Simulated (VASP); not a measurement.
# Driving VASP from ASE on NiS, part 3 of 4

Do ASE scripts that read NiS from different structure formats give one answer, and do several routes find one equilibrium volume? All runs use r2SCAN. Left out of this account: 1 further run (fields: a reference on another mesh). The start is a cell from a database of measured crystal structures.

VASP 6.6.1; r2SCAN, spin-polarised from a ferromagnetic start; plane waves and PAW (Ni, S).

Still holding for the runs below: The magnetic state follows from one typed start and may not be the lowest.

So far. Step 2 (Total energy, forces and stress (r2SCAN, through ASE)): The pressure is -1.37 GPa and the largest force 0.000 eV/Å, so the cell is not at a minimum at these settings. Step 3 (A single point (r2SCAN, through ASE)): The energy lies -1.79 meV an atom from the first script, on another mesh.

## Step 4: Full relaxation (r2SCAN, through ASE)

Properties are meant for the cell that this level of theory prefers, so cell and atoms are relaxed first (ISIF = 3) until forces and stress are small; EDIFFG sets the threshold.

Input file run.py:

```python
import numpy as np
from ase.calculators.vasp import Vasp
from ase import Atoms

atoms = Atoms(['Ni', 'Ni', 'S', 'S'],
              cell=[[3.43, 0.0, 0.0], [-1.715, 2.97046714, 0.0], [0.0, 0.0, 5.34]],
              scaled_positions=[[0.0, 0.0, 0.0], [0.0, 0.0, 0.5], [0.33333333, 0.66666667, 0.25], [0.66666667, 0.33333333, 0.75]],
              pbc=True)

calc = Vasp(
    xc='r2scan',
    pp='PBE',
    prec='Accurate',
    encut=400,
    ediff=1e-06,
    nelm=100,
    ismear=-1,
    sigma=0.05,
    lreal=False,
    algo='Normal',
    lasph=True,
    nbands=26,
    ispin=2,
    lmaxmix=4,
    lorbit=11,
    lwave=False,
    lcharg=False,
    kpar=4,
    ibrion=2,
    nsw=60,
    isif=3,
    ediffg=-0.01,
    pp_version='64',
    setups={'Ni': '', 'S': ''},
    kpts=(10, 10, 6),
    gamma=True,
    txt='vasp.out',
    magmom=[1.0, 1.0, 0.0, 0.0],
)
atoms.calc = calc

print("energy (eV):", round(atoms.get_potential_energy(), 6))
print("Fermi level (eV):", round(calc.get_fermi_level(), 4))
print("forces (eV/A):")
print(np.round(atoms.get_forces(), 4))
print("stress (GPa, Voigt, tension positive):", np.round(atoms.get_stress() * 160.21766, 3))
print("magnetic moment (muB):", round(atoms.get_magnetic_moment(), 3))
print("cell (A, degrees):", np.round(atoms.cell.cellpar(), 4))
print("volume (A^3):", round(atoms.get_volume(), 4))
print("positions:")
print(np.round(atoms.get_scaled_positions(), 5))
```

PAW data sets: Ni and S (PBE family, release 64).

Started as:

```console
> export ASE_VASP_COMMAND="mpirun -np 4 vasp_std"
> python run.py
```

The log of the run:

```text
energy (eV): -41.339483
Fermi level (eV): 8.7165
forces (eV/A):
[[-0.  0.  0.]
 [-0.  0.  0.]
 [-0.  0. -0.]
 [ 0. -0.  0.]]
stress (GPa, Voigt, tension positive): [-0.075 -0.075 -0.061 -0.    -0.    -0.   ]
magnetic moment (muB): 1.641
cell (A, degrees): [  3.416    3.416    5.2853  90.      90.     120.    ]
volume (A^3): 53.4115
positions:
[[0.      0.      0.     ]
 [0.      0.      0.5    ]
 [0.33333 0.66667 0.25   ]
 [0.66667 0.33333 0.75   ]]
```

The job ended after 3.3 min (4 MPI ranks of Intel Xeon 6975P-C (Granite Rapids), shared host; peak memory 0.94 GiB; 13 min of CPU time).

The INCAR that ASE wrote:

```
ENCUT = 400.000000
SIGMA = 0.050000
EDIFF = 1.00e-06
EDIFFG = -1.00e-02
ALGO = Normal
METAGGA = R2SCAN
PREC = Accurate
IBRION = 2
ISIF = 3
ISMEAR = -1
ISPIN = 2
KPAR = 4
LMAXMIX = 4
LORBIT = 11
NBANDS = 26
NELM = 100
NSW = 60
MAGMOM = 2*1.0000 2*0.0000
LASPH = .TRUE.
LCHARG = .FALSE.
LWAVE = .FALSE.
LREAL = .FALSE.
```

The KPOINTS that ASE wrote:

```
KPOINTS created by Atomic Simulation Environment
0
Gamma
10 10 6
0 0 0
```

VASP's own log, vasp.out:

```text
[... set-up lines as in an earlier step ...]
 entering main loop
       N       E                     dE             d eps       ncg     rms          rms(c)
DAV:   1     0.172725845112E+03    0.17273E+03   -0.12204E+04  5888   0.120E+03
DAV:   2    -0.312537298322E+02   -0.20398E+03   -0.18894E+03  6010   0.278E+02
DAV:   3    -0.480863328362E+02   -0.16833E+02   -0.16075E+02  7032   0.899E+01
DAV:   4    -0.485556463002E+02   -0.46931E+00   -0.46712E+00  6972   0.151E+01
DAV:   5    -0.485711858404E+02   -0.15540E-01   -0.15533E-01  7890   0.280E+00    0.207E+01
DAV:   6    -0.459793542483E+02    0.25918E+01   -0.33547E+01  6466   0.104E+02    0.271E+01
DAV:   7    -0.411295062820E+02    0.48498E+01   -0.91791E+00  6926   0.711E+01    0.864E+00
DAV:   8    -0.413669711760E+02   -0.23746E+00   -0.14034E+00  8146   0.155E+01    0.368E+00
DAV:   9    -0.413354973882E+02    0.31474E-01   -0.11954E-01  8126   0.500E+00    0.144E+00
DAV:  10    -0.413276556090E+02    0.78418E-02   -0.23903E-02  8864   0.241E+00    0.530E-01
DAV:  11    -0.413311952851E+02   -0.35397E-02   -0.11656E-02  8846   0.127E+00    0.442E-01
DAV:  12    -0.413330430928E+02   -0.18478E-02   -0.13702E-03  8520   0.512E-01    0.445E-01
DAV:  13    -0.413339160910E+02   -0.87300E-03   -0.26982E-04  8586   0.242E-01    0.458E-01
DAV:  14    -0.413345728746E+02   -0.65678E-03   -0.10160E-04  8534   0.182E-01    0.461E-01
DAV:  15    -0.413356667071E+02   -0.10938E-02   -0.20302E-04  7578   0.294E-01    0.459E-01
DAV:  16    -0.413392183095E+02   -0.35516E-02   -0.61798E-02  7476   0.564E+00    0.382E-01
DAV:  17    -0.413324475251E+02    0.67708E-02   -0.66503E-02  7056   0.554E+00    0.481E-01
DAV:  18    -0.413424767186E+02   -0.10029E-01   -0.39957E-02  7162   0.479E+00    0.169E-01
DAV:  19    -0.413446240606E+02   -0.21473E-02   -0.63665E-03  7450   0.154E+00    0.192E-01
DAV:  20    -0.413452169550E+02   -0.59289E-03   -0.65497E-03  7536   0.166E+00    0.978E-02
DAV:  21    -0.413457411580E+02   -0.52420E-03   -0.12304E-03  6710   0.257E-01    0.581E-02
DAV:  22    -0.413457496456E+02   -0.84876E-05   -0.21999E-04  7934   0.297E-01    0.452E-02
DAV:  23    -0.413457993182E+02   -0.49673E-04   -0.17448E-04  7240   0.258E-01    0.185E-02
DAV:  24    -0.413457662074E+02    0.33111E-04   -0.17302E-04  7826   0.247E-01    0.253E-02
DAV:  25    -0.413457544529E+02    0.11755E-04   -0.41186E-05  7624   0.556E-02    0.240E-02
DAV:  26    -0.413457330111E+02    0.21442E-04   -0.16821E-05  7540   0.805E-02    0.243E-02
DAV:  27    -0.413457246549E+02    0.83562E-05   -0.59838E-06  6938   0.201E-02    0.236E-02
DAV:  28    -0.413457228551E+02    0.17998E-05   -0.19489E-07  3016   0.451E-03    0.243E-02
DAV:  29    -0.413457192568E+02    0.35984E-05   -0.70129E-07  3008   0.147E-02    0.210E-02
DAV:  30    -0.413457160358E+02    0.32210E-05   -0.10063E-06  3642   0.108E-02    0.164E-02
DAV:  31    -0.413457188297E+02   -0.27939E-05   -0.20405E-06  3360   0.265E-02    0.123E-02
DAV:  32    -0.413457296189E+02   -0.10789E-04   -0.52060E-06  6014   0.441E-02    0.780E-03
DAV:  33    -0.413457361614E+02   -0.65425E-05   -0.15291E-06  3510   0.152E-02    0.671E-03
DAV:  34    -0.413457407255E+02   -0.45641E-05   -0.85565E-07  3002   0.144E-02    0.466E-03
DAV:  35    -0.413457442525E+02   -0.35270E-05   -0.82873E-07  2980   0.104E-02    0.369E-03
DAV:  36    -0.413457462046E+02   -0.19521E-05   -0.55660E-07  2976   0.533E-03    0.389E-03
DAV:  37    -0.413457476819E+02   -0.14773E-05   -0.97438E-08  2968   0.556E-03    0.321E-03
DAV:  38    -0.413457492123E+02   -0.15304E-05   -0.13997E-07  2960   0.601E-03    0.225E-03
DAV:  39    -0.413457512418E+02   -0.20294E-05   -0.35855E-07  2960   0.109E-02    0.776E-04
DAV:  40    -0.413457518004E+02   -0.55863E-06   -0.19807E-07  2954   0.649E-03
   1 F= -.41345752E+02 E0= -.41333884E+02  d E =-.413458E+02  mag=     1.9535
 curvature:   0.00 expect dE= 0.000E+00 dE for cont linesearch  0.000E+00
 trial: gam= 0.00000 g(F)=  0.690E-44 g(S)=  0.787E-02 ort = 0.000E+00 (trialstep = 0.100E+01)
 search vector abs. value=  0.787E-02
 bond charge predicted
       N       E                     dE             d eps       ncg     rms          rms(c)
DAV:   1    -0.414485939140E+02   -0.10284E+00   -0.11562E+00  6242   0.152E+01    0.287E+00
DAV:   2    -0.414328918157E+02    0.15702E-01   -0.67755E-01  6418   0.176E+01    0.295E+00
DAV:   3    -0.413507188132E+02    0.82173E-01   -0.17743E-01  6860   0.102E+01    0.732E-01
DAV:   4    -0.413493969339E+02    0.13219E-02   -0.20036E-02  6864   0.102E+00    0.393E-01
DAV:   5    -0.413494646735E+02   -0.67740E-04   -0.21429E-03  7372   0.532E-01    0.312E-01
DAV:   6    -0.413494927280E+02   -0.28054E-04   -0.10434E-04  6622   0.873E-02    0.268E-01
DAV:   7    -0.413499889937E+02   -0.49627E-03   -0.89570E-04  7806   0.561E-01    0.122E-01
DAV:   8    -0.413501042351E+02   -0.11524E-03   -0.36114E-04  8762   0.291E-01    0.126E-01
DAV:   9    -0.413500849949E+02    0.19240E-04   -0.12189E-04  7542   0.101E-01    0.679E-02
DAV:  10    -0.413500891305E+02   -0.41355E-05   -0.58259E-05  8064   0.162E-01    0.285E-02
DAV:  11    -0.413500834617E+02    0.56688E-05   -0.30626E-05  8808   0.606E-02    0.176E-02
DAV:  12    -0.413500788280E+02    0.46337E-05   -0.43882E-06  5754   0.227E-02    0.124E-02
DAV:  13    -0.413500774457E+02    0.13823E-05   -0.27397E-06  3870   0.313E-02    0.515E-03
DAV:  14    -0.413500761798E+02    0.12659E-05   -0.72372E-07  3004   0.816E-03    0.132E-03
DAV:  15    -0.413500752425E+02    0.93724E-06   -0.23391E-07  2958   0.420E-03
   2 F= -.41350075E+02 E0= -.41339136E+02  d E =-.432344E-02  mag=     1.6660
[...]
3 F= -.41350054E+02 E0= -.41339147E+02  d E =-.430254E-02  mag=     1.6476
[...]
4 F= -.41350072E+02 E0= -.41339154E+02  d E =-.432015E-02  mag=     1.6509
[...]
5 F= -.41350076E+02 E0= -.41339152E+02  d E =-.432420E-02  mag=     1.6546
[...]
6 F= -.41350301E+02 E0= -.41339396E+02  d E =-.224585E-03  mag=     1.6497
 trial-energy change:   -0.000225  1 .order   -0.000239   -0.000311   -0.000167
 step:   2.1764(harm=  2.1764)  dis= 0.00000  next Energy=   -41.350412 (dE=-0.336E-03)
 bond charge predicted
       N       E                     dE             d eps       ncg     rms          rms(c)
DAV:   1    -0.413508869338E+02   -0.58657E-03   -0.25598E-02  6374   0.105E+00    0.190E-01
DAV:   2    -0.413505056963E+02    0.38124E-03   -0.98187E-04  6848   0.411E-01    0.109E-01
DAV:   3    -0.413504387544E+02    0.66942E-04   -0.29099E-04  7618   0.382E-01    0.834E-02
DAV:   4    -0.413503762576E+02    0.62497E-04   -0.16951E-04  6822   0.239E-01    0.155E-02
DAV:   5    -0.413503768516E+02   -0.59397E-06   -0.18984E-05  6652   0.380E-02    0.979E-03
DAV:   6    -0.413503768007E+02    0.50922E-07   -0.77153E-07  3208   0.133E-02
   7 F= -.41350377E+02 E0= -.41339483E+02  d E =-.300800E-03  mag=     1.6399
 curvature:  -1.10 expect dE=-0.221E-04 dE for cont linesearch -0.479E-08
 trial: gam= 0.05961 g(F)=  0.143E-43 g(S)=  0.202E-04 ort =-0.116E-05 (trialstep = 0.124E+01)
 search vector abs. value=  0.211E-04
 reached required accuracy - stopping structural energy minimisation
```

From OUTCAR (step 4):

```text
 Found     56 irreducible k-points:

   NELECT =      32.0000    total number of electrons

 E-fermi :   8.7165

 spin component 1
 k-point     1 :       0.0000    0.0000    0.0000
  band No.  band energies     occupation
    ...
     12       6.5006      1.00000
     13       6.9257      1.00000
     14       6.9257      1.00000
     15       7.6466      1.00000
     16       7.6881      1.00000
     17       9.7576      0.00000
     18       9.7577      0.00000
     19      12.7670      0.00000
     20      13.7724      0.00000
     21      15.8242      0.00000
    ...

 k-point     2 :       0.1000    0.0000    0.0000
  band No.  band energies     occupation
    ...
     12       6.5034      1.00000
     13       6.6955      1.00000
     14       7.0017      1.00000
     15       7.6641      1.00000
     16       7.9699      1.00000
     17       9.2536      0.00002
     18       9.6692      0.00000
     19      13.4585      0.00000
     20      14.3671      0.00000
     21      15.6653      0.00000
    ...

 k-point     3 :       0.2000    0.0000    0.0000
  band No.  band energies     occupation
    ...
     13       6.5359      1.00000
     14       6.9795      1.00000
     15       7.5761      1.00000
     16       8.3724      0.99897
     17       8.5359      0.97371
     18       9.5911      0.00000
     19      14.0030      0.00000
     20      15.2548      0.00000
     21      15.8539      0.00000
     22      16.3484      0.00000
    ...

 k-point     4 :       0.3000    0.0000    0.0000
  band No.  band energies     occupation
    ...
     12       6.5169      1.00000
     13       6.5538      1.00000
     14       6.7309      1.00000
     15       7.3732      1.00000
     16       7.6176      1.00000
     17       8.8740      0.04105
     18       9.6704      0.00000
     19      13.7374      0.00000
     20      14.4572      0.00000
     21      14.9069      0.00000
    ...

  Total        0.0251187      0.0251187      0.0202405      0.0000000      0.0000000      0.0000000
  in kB        0.7534814      0.7534814      0.6071499      0.0000000      0.0000000      0.0000000
  external PRESSURE =       0.7047042 kB  Pullay stress =       0.0000000 kB

  energy-cutoff  :      400.00
  volume of cell :       53.41
      direct lattice vectors                 reciprocal lattice vectors
     3.415991287  0.000000000  0.000000000     0.292740794  0.169013976 -0.000000000
    -1.707995643  2.958335238  0.000000000     0.000000000  0.338027951 -0.000000000
     0.000000000  0.000000000  5.285314841     0.000000000 -0.000000000  0.189203487

 POSITION                                       TOTAL-FORCE (eV/Angst)
 -----------------------------------------------------------------------------------
      0.00000      0.00000      0.00000        -0.000000      0.000000      0.000000
     -0.00000      0.00000      2.64266        -0.000000      0.000000      0.000000
     -0.00000      1.97222      1.32133        -0.000000      0.000000     -0.000000
      1.70800      0.98611      3.96399         0.000000     -0.000000      0.000000
 -----------------------------------------------------------------------------------
    total drift:                                0.000000     -0.000000      0.000000

  FREE ENERGIE OF THE ION-ELECTRON SYSTEM (eV)
  ---------------------------------------------------
  free  energy   TOTEN  =       -41.3503768007 eV

  energy  without entropy=      -41.3285900327  energy(sigma->0) =      -41.33948342

 reached required accuracy - stopping structural energy minimisation

 total charge
# of ion       s       p       d       tot
------------------------------------------
    1        0.388   0.477   8.393   9.258
    2        0.388   0.477   8.393   9.258
    3        1.332   2.363   0.000   3.695
    4        1.332   2.363   0.000   3.695
--------------------------------------------------
tot          3.440   5.681  16.785  25.907

 magnetization (x)
# of ion       s       p       d       tot
------------------------------------------
    1        0.007   0.012   0.648   0.667
    2        0.007   0.012   0.648   0.667
    3        0.030   0.085   0.000   0.115
    4        0.030   0.085   0.000   0.115
--------------------------------------------------
tot          0.074   0.194   1.296   1.564

[... 8 parts as in an earlier step ...]

[... 9 further parts left out ...]
```

CONTCAR:

```
Ni S
   1.00000000000000
     3.4159912865585884    0.0000000000000000    0.0000000000000000
    -1.7079956432792942    2.9583352382236523    0.0000000000000000
     0.0000000000000000    0.0000000000000000    5.2853148407443635
  Ni              S
     2     2
Direct
     0.0000000000000000    0.0000000000000000    0.0000000000000000
     0.0000000000000000    0.0000000000000000    0.5000000000000000
     0.3333333300000021    0.6666666699999979    0.2500000000000000
     0.6666666699999979    0.3333333300000021    0.7500000000000000
```

The run keeps the 24 symmetry operations of its start, so it cannot find a distortion of lower symmetry.

Step by step:

```csv
step,energy less that of the first step (eV),largest force (eV/Å),pressure (GPa),volume (Å³)
1,0.0000,0.0000,-1.37,54.41
2,-0.0043,0.0000,-0.11,53.50
3,-0.0043,0.0000,0.10,53.40
4,-0.0043,0.0000,0.04,53.44
5,-0.0043,0.0000,-0.02,53.46
6,-0.0045,0.0000,0.03,53.44
7,-0.0046,0.0000,0.07,53.41
```

```csv
"conventional cell, symmetrised",before,after,change
a (Å),3.430,3.416,-0.4 %
b (Å),3.430,3.416,-0.4 %
c (Å),5.340,5.285,-1.0 %
volume (Å³/atom),13.60,13.35,-1.8 %
```

The relaxed structure:

```xyz
4
Lattice="3.4160 0.0000 0.0000 -1.7080 2.9583 0.0000 0.0000 0.0000 5.2853" Properties=species:S:1:pos:R:3 pbc="T T T"
Ni    0.0000    0.0000    0.0000
Ni    0.0000    0.0000    2.6427
S     0.0000    1.9722    1.3213
S     1.7080    0.9861    3.9640
```

This step gave:

| Item | Value |
| --- | --- |
| irreducible k-points | 56 |
| Fermi energy | 8.716 eV |
| pressure | 0.07047 GPa |
| moment of the cell, from the last line of the log | 1.640 μB |
| SCF cycles over all ionic steps | 90 |

Spin moment in the PAW sphere by atom:

```csv
atom,spin moment in the PAW sphere (μB)
Ni1,0.667
Ni2,0.667
S3,0.115
S4,0.115
```

It ends with forces that vanish by symmetry and a pressure of 0.07 GPa.

(Continued in part 4 of 4.)

[Lines on the potential files, build, host, timing and source positions are cut from VASP's logs without a mark.]

[Logs are printed without paths, hosts, clocks, repeated set-up lines and the standing remarks that a program may print on its own settings, such as how far it seeks lower states.]

[Hosts, paths, dates, database ids (printed as entryN), source tags and the programs' standing remarks are cut or masked in the printed files.]

[A measured line is paired with the nearest computed mode of its activity, which favours agreement.]

[In band tables of VASP the shares of atoms and orbitals are scaled to a sum of 1 inside the atoms' spheres.]
